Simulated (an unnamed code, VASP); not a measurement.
# Cross-check of Te2Mo (1T MoTe2 monolayer) between VASP and the unnamed code, part 2 of 2

Aim: how closely do two programs agree when they are given the same cell, functional and k mesh? The cell is taken from a series of runs on this material, whose earlier steps may have relaxed, scaled, displaced or heated it; both programs get it as it stands.

VASP 6.6.1 and the unnamed code.

So far: Starting point; the unnamed code: single point, PBE, spin-orbit coupling, pair 1; VASP: single point, PBE, spin-orbit coupling, pair 1.

## 3. VASP: single point, PBE, spin-orbit coupling, pair 1 (continued)

Level of this step: PBE, spin-orbit coupling, no spin polarisation; plane waves and PAW (Mo_sv, Te) (VASP).

Numbers of over 12 decimals in the logs are rounded to 6 here.

Parts of OUTCAR (step 3):

```text
ion  position               nearest neighbor table
   1  0.000  0.000  0.500-   2 2.75   3 2.75   3 2.75   2 2.75   3 2.75   2 2.75
   2  0.333  0.667  0.614-   1 2.75   1 2.75   1 2.75
   3  0.667  0.333  0.386-   1 2.75   1 2.75   1 2.75

  LATTYP: Found a hexagonal cell.
 ALAT       =     3.5039219175
 C/A-ratio  =     4.6719077609

 Subroutine GETGRP returns: Found 12 space group operations
 (whereof 12 operations were pure point group operations)

The static configuration has the point symmetry D_3d.

 Found      8 irreducible k-points:

   k-points           NKPTS =      8   k-points in BZ     NKDIM =      8   number of bands    NBANDS=     38

   dimension x,y,z NGX =    24 NGY =   24 NGZ =  108
   dimension x,y,z NGXF=    48 NGYF=   48 NGZF=  216

   ENCUT  =  400.0 eV  29.40 Ry    5.42 a.u.   5.71  5.71 26.70*2*pi/ulx,y,z

   NELECT =      26.0000    total number of electrons

 k-points in reciprocal lattice and weights: Automatic mesh
   0.00000000  0.00000000  0.00000000       0.020
   0.14285714  0.00000000  0.00000000       0.122
   0.28571429  0.00000000  0.00000000       0.122
   0.42857143  0.00000000  0.00000000       0.122
   0.14285714  0.14285714  0.00000000       0.122
   0.28571429  0.14285714  0.00000000       0.245
   0.42857143  0.14285714  0.00000000       0.122
   0.28571429  0.28571429  0.00000000       0.122

 average (electrostatic) potential at core
       1 -80.7598       2 -93.4747       3 -93.4747

 E-fermi :   1.3963

 k-point     1 :       0.0000    0.0000    0.0000
  band No.  band energies     occupation
    ...
     22       0.0322      1.00000
     23       0.5961      1.00000
     24       0.5961      1.00000
     25       0.6032      1.00000
     26       0.6032      1.00000
     27       2.3810      0.00000
     28       2.3810      0.00000
     29       3.1590      0.00000
     30       3.1591      0.00000
     31       4.5606      0.00000
    ...

 k-point     2 :       0.1429    0.0000    0.0000
  band No.  band energies     occupation
    ...
     22      -0.2500      1.00000
     23       0.2260      1.00000
     24       0.2260      1.00000
     25       0.3343      1.00000
     26       0.3343      1.00000
     27       1.9524      0.00001
     28       1.9524      0.00001
     29       2.8104      0.00000
     30       2.8104      0.00000
     31       3.5420      0.00000
    ...

 k-point     3 :       0.2857    0.0000    0.0000
  band No.  band energies     occupation
    ...
     22      -0.8388      1.00000
     23      -0.1914      1.00000
     24      -0.1914      1.00000
     25       0.3360      1.00000
     26       0.3360      1.00000
     27       1.7530      0.00080
     28       1.7530      0.00080
     29       2.4107      0.00000
     30       2.4107      0.00000
     31       3.3092      0.00000
    ...

  Total       -0.0433917     -0.0433917      0.0254846     -0.0000000      0.0000000     -0.0000000
  in kB       -0.3994193     -0.3994193      0.2345847     -0.0000000      0.0000000     -0.0000000
  external PRESSURE =      -0.1880846 kB  Pullay stress =       0.0000000 kB

  energy-cutoff  :      400.00
  volume of cell :      174.06
      direct lattice vectors                 reciprocal lattice vectors
     3.503921918  0.000000000  0.000000000     0.285394488  0.164772584  0.000000000
    -1.751960959  3.034485393  0.000000000     0.000000000  0.329545168  0.000000000
     0.000000000  0.000000000 16.370000000     0.000000000  0.000000000  0.061087355

 POSITION                                       TOTAL-FORCE (eV/Angst)
 -----------------------------------------------------------------------------------
      0.00000      0.00000      8.18500         0.000000      0.000000      0.000000
     -0.00000      2.02299     10.04862         0.000000      0.000000      0.036046
      1.75196      1.01150      6.32138        -0.000000     -0.000000     -0.036046
 -----------------------------------------------------------------------------------
    total drift:                                0.000000      0.000000      0.000000

  FREE ENERGIE OF THE ION-ELECTRON SYSTEM (eV)
  ---------------------------------------------------
  free  energy   TOTEN  =       -17.8085264017 eV

  energy  without entropy=      -17.7967825347  energy(sigma->0) =      -17.80265447

 Spin-Orbit-Coupling matrix elements
 Ion:    1  E_soc:     -0.2121581
 Ion:    2  E_soc:     -0.2058844
 Ion:    3  E_soc:     -0.2058844

 total charge
# of ion       s       p       d       tot
------------------------------------------
    1        2.246   6.143   3.937  12.326
    2        1.386   1.954   0.061   3.401
    3        1.386   1.954   0.061   3.401
--------------------------------------------------
tot          5.017  10.052   4.058  19.128

 magnetization (x)
# of ion       s       p       d       tot
------------------------------------------
    1        0.000   0.000  -0.000  -0.000
    2        0.000   0.000   0.000   0.000
    3        0.000  -0.000   0.000  -0.000
--------------------------------------------------
tot          0.000  -0.000  -0.000  -0.000

 magnetization (y)
# of ion       s       p       d       tot
------------------------------------------
    1        0.000   0.000   0.000   0.000
    2       -0.000   0.000   0.000   0.000
    3        0.000   0.000   0.000   0.000
--------------------------------------------------
tot          0.000   0.000   0.000   0.000

 magnetization (z)
# of ion       s       p       d       tot
------------------------------------------
    1       -0.000   0.000   0.000  -0.000
    2        0.000   0.000   0.000   0.000
    3        0.000   0.000   0.000   0.000
--------------------------------------------------
tot         -0.000   0.000   0.000  -0.000

[... 3 further parts left out ...]
```

## 4. Differences

Known differences besides the potentials themselves: spin-orbit coupling enters by fully relativistic files in the unnamed code and inside the spheres in VASP; the data sets hold 46 valence electrons in the unnamed code (on its fully relativistic PAW (standard-fr) files) and 26 in VASP; the cutoff is 420 eV in the unnamed code and 400 eV in VASP. Total energies have different zeros and are not compared.

Both answers:

| quantity | unnamed code | VASP | difference |
| --- | --- | --- | --- |
| gap on the k mesh (eV) | 0.217 | 0.215 | +0.002 |

A gap on the mesh is an upper bound, since the band edges may lie between its points. Where the cell holds vacuum, a pressure given here is an average over it and none of the material.

## 5. The unnamed code: single point, PBE, spin-orbit coupling, pair 2

With cell and atoms fixed, the geometry can't cause a difference; cores, projectors, grids and the points listed under the comparison can.

The cell is taken from a series of runs on this material, whose earlier steps may have relaxed, scaled, displaced or heated it; both programs get it as it stands.

The input, input.yaml:

```yaml
crystal:
  lattice:
    - [3.5039219175, 0.0, 0.0]
    - [-1.7519609587, 3.0344853935, 0.0]
    - [0.0, 0.0, 16.37]
  atoms:
    - { symbol: Mo, position: [0.0, 0.0, 0.5] }
    - { symbol: Te, position: [0.3333333333, 0.6666666667, 0.6138436512] }
    - { symbol: Te, position: [0.6666666667, 0.3333333333, 0.3861563488] }
kpoints:
  mp_grid: { grid: [7, 7, 1] }
  band_path:
    path:
      - [0.0, 0.0, 0.0]
      - [0.5, 0.0, 0.0]
      - [0.3333333333, 0.3333333333, 0.0]
      - [0.0, 0.0, 0.0]
    npoints: 15
scf:
  occupations: { method: fermi_dirac, width: 0.05 }
  n_extra_bands: 12
  max_iter: 120
hamiltonian:
  xc: pbe
magnetization:
  noncollinear: true
  spin_orbit: true
output:
  write_bands: true
  eigenvalues: true
checkpoint:
  write: ck
```

Command:

```bash
$ dft run input.yaml --threads 4 --pin off --max-ram 10240MiB --backend cpu --events-out ev --progress --plain --runs-dir out
```

The log of the run:

```text
[...]
Crystal: 3 atoms, lattice volume = 174.056 Å³
Basis set: ecut = 420 eV, 3373 PW (Γ)
Bands: 58, of which v1, the nominal top of the filled ones, is band 46 counted from 1 (45 counted from 0)
Symmetry: 12 space group operations + 12 with time reversal
[...]
k-points: 8 of 49
Projection manifold: j_resolved (fully-relativistic pseudo-atomic orbitals)
[...]
k-point 0: bands = [... 42 lower, 2.4657, 2.4657, 2.4731, 2.4731, 4.2216, 4.2216, 5.0244, 5.0244, ... 8 higher]
  k-point 1: bands = [... 42 lower, 2.0917, 2.0917, 2.2038, 2.2038, 3.8106, 3.8106, 4.6658, 4.6658, ... 8 higher]
  k-point 2: bands = [... 42 lower, 1.6755, 1.6755, 2.2030, 2.2030, 3.6167, 3.6167, 4.2702, 4.2702, ... 8 higher]
  k-point 7: bands = [... 42 lower, 0.2852, 0.2852, 3.1676, 3.1676, 3.3851, 3.3851, 4.0942, 4.0942, ... 8 higher]
[key lines of the parts left out:]
SCF converged after 8 iterations
Magnetization: |M| = 0.0000 μB,  M = (+0.0000, +0.0000, +0.0000) μB
Free energy (F): -18922.805024 eV
Fermi energy:    3.259922 eV
```

Elapsed: 17 s, on 4 threads of Arm Neoverse V2, shared host; peak memory 1 GiB.

## 6. VASP: single point, PBE, spin-orbit coupling, pair 2

The same cell, functional, mesh and smearing now go to VASP, with its own data sets.

The input, INCAR:

```
SYSTEM = Te2Mo
PREC = Accurate
ENCUT = 400
EDIFF = 1E-06
NELM = 200
ISMEAR = -1
SIGMA = 0.05
LREAL = .FALSE.
ALGO = Normal
GGA = PE
LNONCOLLINEAR = .TRUE.
MAGMOM = 0 0 0 0 0 0 0 0 0
NBANDS = 38
GGA_COMPAT = .FALSE.
LASPH = .TRUE.
LSORBIT = .TRUE.
LMAXMIX = 4
LORBIT = 11
LWAVE = .FALSE.
LCHARG = .FALSE.
ISIF = 2
EFERMI = MIDGAP
KPAR = 2
```

The input, POSCAR:

```
Te2Mo
1.0
    3.5039219175      0.0000000000      0.0000000000
   -1.7519609587      3.0344853935      0.0000000000
    0.0000000000      0.0000000000     16.3700000000
Mo Te
1 2
Direct
    0.0000000000      0.0000000000      0.5000000000
    0.3333333333      0.6666666667      0.6138436512
    0.6666666667      0.3333333333      0.3861563488
```

The input, KPOINTS:

```
Automatic mesh
0
Gamma
7 7 1
0 0 0
```

Potentials, in the order of the species: Mo_sv and Te (PBE family, release 64).

Command:

```bash
$ mpirun -np 2 vasp_ncl
```

The log of the run:

```text
[... set-up lines as in an earlier step ...]
 entering main loop
       N       E                     dE             d eps       ncg     rms          rms(c)
[... 23 cycles as in an earlier step ...]
   1 F= -.17808526E+02 E0= -.17802654E+02  d E =-.117439E-01  mag=    -0.0000     0.0000    -0.0000
```

OUTCAR, selected parts (step 6):

```text
[... 9 parts as in an earlier step ...]

[... 1 further part left out ...]
[key lines of the parts left out:]
E-fermi :   1.3963
```

## 7. Differences

What differs besides the data sets and the points named for the pairs above, as far as they apply: the data sets hold 46 valence electrons in the unnamed code (on its fully relativistic PAW (standard-fr) files) and 26 in VASP. Total energies have different zeros and are not compared.

Both answers:

| quantity | unnamed code | VASP | difference |
| --- | --- | --- | --- |
| gap on the k mesh (eV) | 0.217 | 0.215 | +0.002 |

A gap on the mesh is an upper bound, since the band edges may lie between its points. Where the cell holds vacuum, a pressure given here is an average over it and none of the material.

## 8. Results

| Item | Value |
| --- | --- |
| difference in gap on the k mesh (single point, PBE, spin-orbit coupling, pair 1) | 0.0022 eV |
| difference in gap on the k mesh (single point, PBE, spin-orbit coupling, pair 2) | 0.0022 eV |

In words: The difference in gap on the k mesh is 0.0022 eV (single point, PBE, spin-orbit coupling, pair 1), within the 0.08 eV picked in this series as the mark of a large difference. The data sets hold unlike numbers of valence electrons (46 in the unnamed code and 26 in VASP), so part of the differences may come from the potentials. Pairs 1 and 2 hold one cell, so they aren't independent. Such differences can come from data sets, numerical settings and the points named under the comparisons, not from the functional's error against experiment.

[Lines on the potential files, build, host, timing and source positions are cut from VASP's logs without a mark.]

[Logs are printed without paths, hosts, clocks, repeated set-up lines and the standing remarks that a program may print on its own settings, such as how far it seeks lower states.]

[Hosts, paths, dates, database ids (printed as entryN), source tags and the programs' standing remarks are cut or masked in the printed files.]

[VASP runs that did not converge can be left out without a line of their own.]
